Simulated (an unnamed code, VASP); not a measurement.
# Zn2SeS in two plane-wave programs, part 2 of 2

Aim: how closely do two programs agree when they are given the same cell, functional and k mesh? Of the first pair: The structure shown is the start of the unnamed-code relaxation below; VASP solves that cell, so the two are compared at the walk's first step.

VASP 6.6.1 and the unnamed code.

So far: The structure; the unnamed code: relaxation, LDA.

**3. VASP: single point, LDA, start cell, pair 1**

Level of this step: LDA; plane waves and PAW (Zn, S, Se) (VASP).

The same cell, functional (in two slightly different forms), mesh and smearing now go to VASP, with its own data sets.

Lines of VASP's logs that name or quote its potential files are left out.

File INCAR:

```
SYSTEM = Zn2SeS
PREC = Accurate
ENCUT = 400
EDIFF = 1E-06
NELM = 120
ISMEAR = -1
SIGMA = 0.02
LREAL = .FALSE.
ALGO = Normal
GGA = PW92
NBANDS = 89
LORBIT = 11
LWAVE = .FALSE.
LCHARG = .FALSE.
ISIF = 2
LASPH = .TRUE.
GGA_COMPAT = .FALSE.
EFERMI = MIDGAP
KPAR = 4
```

File POSCAR:

```
Zn2SeS
1.0
    3.9144020000      0.0000000000      0.0000000000
    0.0000000000      3.9144020000      0.0000000000
    0.0000000000      0.0000000000     22.1432000000
Zn S Se
8 4 4
Direct
    0.0000000000      0.0000000000      0.0000000000
    0.5000000000      0.5000000000      0.1187502258
    0.0000000000      0.0000000000      0.2375004516
    0.5000000000      0.5000000000      0.3562506774
    0.0000000000      0.0000000000      0.4750009032
    0.5000000000      0.5000000000      0.6062506774
    0.0000000000      0.0000000000      0.7375004516
    0.5000000000      0.5000000000      0.8687502258
    0.5000000000      0.0000000000      0.0593751129
    0.0000000000      0.5000000000      0.1781253387
    0.5000000000      0.0000000000      0.2968755645
    0.0000000000      0.5000000000      0.4156257903
    0.5000000000      0.0000000000      0.5406257903
    0.0000000000      0.5000000000      0.6718755645
    0.5000000000      0.0000000000      0.8031253387
    0.0000000000      0.5000000000      0.9343751129
```

File KPOINTS:

```
Automatic mesh
0
Gamma
6 6 2
0 0 0
```

PAW data sets: Zn, S and Se (LDA family, release 64).

Launch:

```
mpirun -np 4 vasp_std
```

Numbers of over 12 decimals in the logs are rounded to 6 here.

The program printed:

```text
[banner, memory and clock lines left out]
running    4 mpi-ranks, on    1 nodes
 distrk:  each k-point on    1 cores,    4 groups
 distr:  one band on    1 cores,    1 groups

 POSCAR found type information on POSCAR ZnS Se
 POSCAR found :  3 types and      16 ions
|                                                                             |
|               ----> ADVICE to this user running VASP <----                  |
|                                                                             |
|     You enforced a specific xc type in the INCAR file but a different       |
|     [... a line on the potential file left out ...]
|     I HOPE YOU KNOW WHAT YOU ARE DOING!                                     |
|                                                                             |

 LDA part: xc-table for (Slater(with rela. corr.)+PW92), standard interpolation
 POSCAR, INCAR and KPOINTS ok, starting setup
 FFT: planning ... GRIDC
 FFT: planning ... GRID_SOFT
 FFT: planning ... GRID
 WAVECAR not read
 entering main loop
       N       E                     dE             d eps       ncg     rms          rms(c)
DAV:   1     0.114272154631E+04    0.11427E+04   -0.54529E+04  3560   0.160E+03
DAV:   2     0.123086724950E+03   -0.10196E+04   -0.97078E+03  3568   0.407E+02
DAV:   3    -0.540619430746E+02   -0.17715E+03   -0.17190E+03  3939   0.157E+02
DAV:   4    -0.646844262350E+02   -0.10622E+02   -0.10546E+02  4094   0.389E+01
DAV:   5    -0.648822371834E+02   -0.19781E+00   -0.19741E+00  4032   0.533E+00    0.166E+01
DAV:   6    -0.619874904665E+02    0.28947E+01   -0.62942E+00  5190   0.390E+01    0.125E+01
DAV:   7    -0.620751492760E+02   -0.87659E-01   -0.72902E+00  4031   0.788E+00    0.387E+00
DAV:   8    -0.619432949097E+02    0.13185E+00   -0.43484E-01  4335   0.414E+00    0.125E+00
DAV:   9    -0.619317742891E+02    0.11521E-01   -0.15438E-01  4519   0.237E+00    0.437E-01
DAV:  10    -0.619316326726E+02    0.14162E-03   -0.64535E-03  4344   0.982E-01    0.282E-01
DAV:  11    -0.619316981345E+02   -0.65462E-04   -0.12665E-03  5160   0.313E-01    0.165E-01
DAV:  12    -0.619317486200E+02   -0.50485E-04   -0.27893E-04  4511   0.132E-01    0.634E-02
DAV:  13    -0.619317396188E+02    0.90012E-05   -0.70529E-05  4456   0.891E-02    0.203E-02
DAV:  14    -0.619317392473E+02    0.37154E-06   -0.10737E-05  4248   0.287E-02    0.126E-02
DAV:  15    -0.619317390798E+02    0.16746E-06   -0.43176E-06  3296   0.136E-02
   1 F= -.61931739E+02 E0= -.61931739E+02  d E =-.374812E-15
```

From OUTCAR (step 3):

```text
ion  position               nearest neighbor table
   1  0.000  0.000  0.000-   9 2.36   9 2.36  16 2.44  16 2.44
   2  0.500  0.500  0.119-   9 2.36  10 2.36   9 2.36  10 2.36
   3  0.000  0.000  0.238-  10 2.36  11 2.36  10 2.36  11 2.36
   4  0.500  0.500  0.356-  11 2.36  12 2.36  11 2.36  12 2.36
   5  0.000  0.000  0.475-  12 2.36  12 2.36  13 2.44  13 2.44
   6  0.500  0.500  0.606-  13 2.44  14 2.44  13 2.44  14 2.44
   7  0.000  0.000  0.738-  14 2.44  15 2.44  14 2.44  15 2.44
   8  0.500  0.500  0.869-  15 2.44  16 2.44  15 2.44  16 2.44
   9  0.500  0.000  0.059-   1 2.36   2 2.36   2 2.36   1 2.36
  10  0.000  0.500  0.178-   2 2.36   3 2.36   3 2.36   2 2.36
  11  0.500  0.000  0.297-   3 2.36   4 2.36   4 2.36   3 2.36
  12  0.000  0.500  0.416-   4 2.36   5 2.36   5 2.36   4 2.36
  13  0.500  0.000  0.541-   5 2.44   6 2.44   6 2.44   5 2.44
  14  0.000  0.500  0.672-   6 2.44   7 2.44   7 2.44   6 2.44
  15  0.500  0.000  0.803-   7 2.44   8 2.44   8 2.44   7 2.44
  16  0.000  0.500  0.934-   1 2.44   8 2.44   1 2.44   8 2.44

  LATTYP: Found a simple tetragonal cell.
 ALAT       =     3.9144020000
 C/A-ratio  =     5.6568538438

 Subroutine GETGRP returns: Found  8 space group operations
 (whereof  4 operations were pure point group operations)

The static configuration has the point symmetry C_2v.
 The point group associated with its full space group is D_2d.

 Found     20 irreducible k-points:

   k-points           NKPTS =     20   k-points in BZ     NKDIM =     20   number of bands    NBANDS=     89

   dimension x,y,z NGX =    28 NGY =   28 NGZ =  144
   dimension x,y,z NGXF=    56 NGYF=   56 NGZF=  288

   ENCUT  =  400.0 eV  29.40 Ry    5.42 a.u.   6.38  6.38 36.11*2*pi/ulx,y,z

   NELECT =     144.0000    total number of electrons

 k-points in reciprocal lattice and weights: Automatic mesh
   0.00000000  0.00000000  0.00000000       0.014
   0.16666667  0.00000000  0.00000000       0.056
   0.33333333  0.00000000  0.00000000       0.056
   0.50000000  0.00000000  0.00000000       0.028
   0.16666667  0.16666667  0.00000000       0.056
   0.33333333  0.16666667  0.00000000       0.111
   0.50000000  0.16666667  0.00000000       0.056
   0.33333333  0.33333333  0.00000000       0.056
   0.50000000  0.33333333  0.00000000       0.056
[...]
0.50000000  0.33333333  0.50000000       0.056
   0.50000000  0.50000000  0.50000000       0.014

 average (electrostatic) potential at core
       1 -37.8593       2 -37.8750       3 -37.8726       4 -37.8751       5 -37.8593
       6 -37.8392       7 -37.8418       8 -37.8392       9 -89.6220      10 -89.6078
      11 -89.6078      12 -89.6220      13 -61.7880      14 -61.8033      15 -61.8033
      16 -61.7879

 E-fermi :   2.5064

 k-point     1 :       0.0000    0.0000    0.0000
  band No.  band energies     occupation
    ...
     68       1.3808      2.00000
     69       1.3808      2.00000
     70       1.6917      2.00000
     71       1.8476      2.00000
     72       1.8476      2.00000
     73       3.1652      0.00000
     74       4.5135      0.00000
     75       4.5360      0.00000
     76       4.6889      0.00000
     77       4.9423      0.00000
    ...

 k-point     2 :       0.1667    0.0000    0.0000
  band No.  band energies     occupation
    ...
     68       1.2520      2.00000
     69       1.3816      2.00000
     70       1.3858      2.00000
     71       1.4184      2.00000
     72       1.7882      2.00000
     73       4.2867      0.00000
     74       4.6121      0.00000
     75       4.6307      0.00000
     76       5.0669      0.00000
     77       5.3447      0.00000
    ...

 k-point     3 :       0.3333    0.0000    0.0000
  band No.  band energies     occupation
    ...
     68       0.9104      2.00000
     69       0.9169      2.00000
     70       1.0396      2.00000
     71       1.3290      2.00000
     72       1.5709      2.00000
     73       4.6670      0.00000
     74       4.6920      0.00000
     75       4.8858      0.00000
     76       4.9001      0.00000
     77       5.4351      0.00000
    ...

  Total       -8.3141756     -8.3141756     -8.4815621      0.0000000      0.0000000      0.0000000
  in kB      -39.2607457    -39.2607457    -40.0511692      0.0000000      0.0000000      0.0000000
  external PRESSURE =     -39.5242202 kB  Pullay stress =       0.0000000 kB

  energy-cutoff  :      400.00
  volume of cell :      339.29
      direct lattice vectors                 reciprocal lattice vectors
     3.914402000  0.000000000  0.000000000     0.255466863  0.000000000  0.000000000
     0.000000000  3.914402000  0.000000000     0.000000000  0.255466863  0.000000000
     0.000000000  0.000000000 22.143200000     0.000000000  0.000000000  0.045160591

 POSITION                                       TOTAL-FORCE (eV/Angst)
 -----------------------------------------------------------------------------------
      0.00000      0.00000      0.00000         0.000000      0.000000      0.051554
      1.95720      1.95720      2.62951         0.000000      0.000000      0.011437
      0.00000      0.00000      5.25902         0.000000      0.000000      0.000000
      1.95720      1.95720      7.88853         0.000000      0.000000     -0.011437
      0.00000      0.00000     10.51804         0.000000      0.000000     -0.051554
      1.95720      1.95720     13.42433         0.000000      0.000000     -0.012317
      0.00000      0.00000     16.33062         0.000000      0.000000      0.000000
      1.95720      1.95720     19.23691         0.000000      0.000000      0.012317
      1.95720      0.00000      1.31475         0.000000      0.000000      0.010677
      0.00000      1.95720      3.94426         0.000000      0.000000      0.000269
      1.95720      0.00000      6.57377         0.000000      0.000000     -0.000269
      0.00000      1.95720      9.20328         0.000000      0.000000     -0.010677
      1.95720      0.00000     11.97118         0.000000      0.000000      0.001629
      0.00000      1.95720     14.87747         0.000000      0.000000     -0.000808
      1.95720      0.00000     17.78376         0.000000      0.000000      0.000808
      0.00000      1.95720     20.69005         0.000000      0.000000     -0.001629
 -----------------------------------------------------------------------------------
    total drift:                                0.000000      0.000000     -0.000387

  FREE ENERGIE OF THE ION-ELECTRON SYSTEM (eV)
  ---------------------------------------------------
  free  energy   TOTEN  =       -61.9317390798 eV

  energy  without entropy=      -61.9317390798  energy(sigma->0) =      -61.93173908

 total charge
# of ion       s       p       d       tot
------------------------------------------
    1        0.539   0.469   9.790  10.798
    2        0.528   0.467   9.794  10.790
    3        0.528   0.468   9.794  10.790
    4        0.528   0.467   9.794  10.790
    5        0.539   0.469   9.790  10.798
    6        0.550   0.470   9.785  10.805
    7        0.551   0.470   9.785  10.805
    8        0.550   0.470   9.785  10.805
    9        1.317   2.397   0.000   3.714
   10        1.316   2.400   0.000   3.716
   11        1.316   2.400   0.000   3.716
   12        1.317   2.397   0.000   3.714
   13        1.441   2.427   0.032   3.899
   14        1.441   2.424   0.032   3.897
   15        1.441   2.424   0.032   3.897
   16        1.441   2.427   0.032   3.899
--------------------------------------------------
tot         15.343  23.044  78.445 116.832

[... 3 further parts left out ...]
```

The run ends at a pressure of -3.95 GPa, with forces up to 0.052 eV/Å.

**4. Side by side**

Known differences besides the potentials themselves: the data sets hold 184 valence electrons in the unnamed code (on its default PAW (the set named soft_2) files) and 144 in VASP; the cutoff is 420 eV in the unnamed code and 400 eV in VASP; VASP's log shows a relativistic correction to its local exchange, the unnamed code's none. Total energies have different zeros and are not compared.

The largest component of a force difference here is 8 meV/Å.

**5. The unnamed code: relaxation, LDA**

This run makes the geometry at which the two programs are then compared. The cell compared in this pair holds 324.76 Å³, against 339.29 Å³ for the pair before.

The structure compared here is the end of the unnamed-code relaxation.

This is the run of step 2 again, met here at its other cell.

**6. VASP: single point, LDA, cell relaxed in part, pair 2**

The same cell, functional (in two slightly different forms), mesh and smearing now go to VASP, with its own data sets.

INCAR: that of step 3 with these lines changed.

```diff
@@ -2,3 +2,3 @@
 PREC = Accurate
-ENCUT = 400
+ENCUT = 500
 EDIFF = 1E-06
```

File POSCAR:

```
Zn2SeS
1.0
    3.9144017193      0.0000000000      0.0000000000
    0.0000000000      3.9144017193      0.0000000000
    0.0000000000      0.0000000000     21.1951984810
Zn S Se
8 4 4
Direct
    0.0000000000      0.0000000000      0.0017446056
    0.5000000000      0.5000000000      0.1197412800
    0.0000000000      0.0000000000      0.2375004516
    0.5000000000      0.5000000000      0.3552596232
    0.0000000000      0.0000000000      0.4732562976
    0.5000000000      0.5000000000      0.6053048598
    0.0000000000      0.0000000000      0.7375004516
    0.5000000000      0.5000000000      0.8696960434
    0.5000000000      0.0000000000      0.0607365200
    0.0000000000      0.5000000000      0.1786123172
    0.5000000000      0.0000000000      0.2963885860
    0.0000000000      0.5000000000      0.4142643832
    0.5000000000      0.0000000000      0.5393502014
    0.0000000000      0.5000000000      0.6714074577
    0.5000000000      0.0000000000      0.8035934455
    0.0000000000      0.5000000000      0.9356507018
```

KPOINTS is that of step 3.

Launch:

```
mpirun -np 4 vasp_std
```

The program printed:

```text
[banner, memory and clock lines left out]
running    4 mpi-ranks, on    1 nodes
[...]
[... a notice as in an earlier step ...]

 LDA part: xc-table for (Slater(with rela. corr.)+PW92), standard interpolation
 POSCAR, INCAR and KPOINTS ok, starting setup
[...]
entering main loop
       N       E                     dE             d eps       ncg     rms          rms(c)
DAV:   1     0.128947298116E+04    0.12895E+04   -0.62205E+04  3560   0.189E+03
DAV:   2     0.157074024850E+03   -0.11324E+04   -0.10807E+04  3560   0.469E+02
DAV:   3    -0.507487769050E+02   -0.20782E+03   -0.20058E+03  3887   0.176E+02
DAV:   4    -0.648329968604E+02   -0.14084E+02   -0.13973E+02  4142   0.461E+01
[...]
DAV:  13    -0.621028348948E+02    0.65572E-05   -0.19820E-04  4480   0.171E-01    0.320E-02
DAV:  14    -0.621028359155E+02   -0.10207E-05   -0.24032E-05  4040   0.302E-02    0.231E-02
DAV:  15    -0.621028356577E+02    0.25784E-06   -0.13606E-06  2080   0.938E-03
   1 F= -.62102836E+02 E0= -.62102836E+02  d E =-.278405E-18
```

Hardware: 4 MPI ranks of AMD EPYC 7R43 (Zen 3), shared host.

From OUTCAR (step 6):

```text
  Total       -2.8370940     -2.8370940      0.3604539      0.0000000      0.0000000      0.0000000
  in kB      -13.9963900    -13.9963900      1.7782467      0.0000000      0.0000000      0.0000000
  external PRESSURE =      -8.7381778 kB  Pullay stress =       0.0000000 kB

 POSITION                                       TOTAL-FORCE (eV/Angst)
 -----------------------------------------------------------------------------------
      0.00000      0.00000      0.03698         0.000000      0.000000      0.012041
      1.95720      1.95720      2.53794         0.000000      0.000000     -0.000547
      0.00000      0.00000      5.03387         0.000000      0.000000      0.000000
      1.95720      1.95720      7.52980         0.000000      0.000000      0.000547
      0.00000      0.00000     10.03076         0.000000      0.000000     -0.012041
      1.95720      1.95720     12.82956         0.000000      0.000000      0.000916
      0.00000      0.00000     15.63147         0.000000      0.000000      0.000000
      1.95720      1.95720     18.43338         0.000000      0.000000     -0.000916
      1.95720      0.00000      1.28732         0.000000      0.000000      0.000995
      0.00000      1.95720      3.78572         0.000000      0.000000     -0.000673
      1.95720      0.00000      6.28201         0.000000      0.000000      0.000673
      0.00000      1.95720      8.78042         0.000000      0.000000     -0.000995
      1.95720      0.00000     11.43163         0.000000      0.000000     -0.001185
      0.00000      1.95720     14.23061         0.000000      0.000000      0.000735
      1.95720      0.00000     17.03232         0.000000      0.000000     -0.000735
      0.00000      1.95720     19.83130         0.000000      0.000000      0.001185
 -----------------------------------------------------------------------------------
    total drift:                                0.000000      0.000000      0.000000

  FREE ENERGIE OF THE ION-ELECTRON SYSTEM (eV)
  ---------------------------------------------------
  free  energy   TOTEN  =       -62.1028356577 eV

  energy  without entropy=      -62.1028356577  energy(sigma->0) =      -62.10283566

[... 1 part as in an earlier step ...]

[... 2 further parts left out ...]
[key lines of the parts left out:]
E-fermi :   2.9747
```

The run ends at a pressure of -0.87 GPa, with forces up to 0.012 eV/Å.

**7. Differences**

What differs besides the data sets and the points named for the pairs above, as far as they apply: the data sets hold 184 valence electrons in the unnamed code (on its default PAW (the set named soft_2) files) and 144 in VASP; the cutoff is 420 eV in the unnamed code and 500 eV in VASP; the unnamed code's pressure holds a Pulay correction, VASP's none. Total energies have different zeros and are not compared.

Compared:

```
              quantity  unnamed  VASP  difference
        pressure (GPa)   -1.07  -0.87       -0.19
gap on the k mesh (eV)   1.520  1.556      -0.036
```

The largest component of a force difference here is 11 meV/Å. A gap on the mesh is an upper bound, since the band edges may lie between its points.

**8. Results**

```yaml
r_m_s_force_difference_single_point_lda_start_cell_pair_1: 1.7 meV/Å
difference_in_gap_on_the_k_mesh_single_point_lda_cell_relaxed_in_part_pair_2: -0.036 eV
```

**Reading.** The difference in gap on the k mesh is -0.036 eV (single point, LDA, cell relaxed in part, pair 2), within the 0.08 eV picked in this series as the mark of a large difference. The data sets hold unlike numbers of valence electrons (184 in the unnamed code and 144 in VASP), so part of the differences may come from the potentials. How closely two codes agree says nothing of how well the functional describes the real material.

[Lines on the potential files, build, host, timing and source positions are cut from VASP's logs without a mark.]

[Logs are printed without paths, hosts, clocks, repeated set-up lines and the standing remarks that a program may print on its own settings, such as how far it seeks lower states.]

[Hosts, paths, dates, database ids (printed as entryN), source tags and the programs' standing remarks are cut or masked in the printed files.]

[VASP runs that did not converge can be left out without a line of their own.]
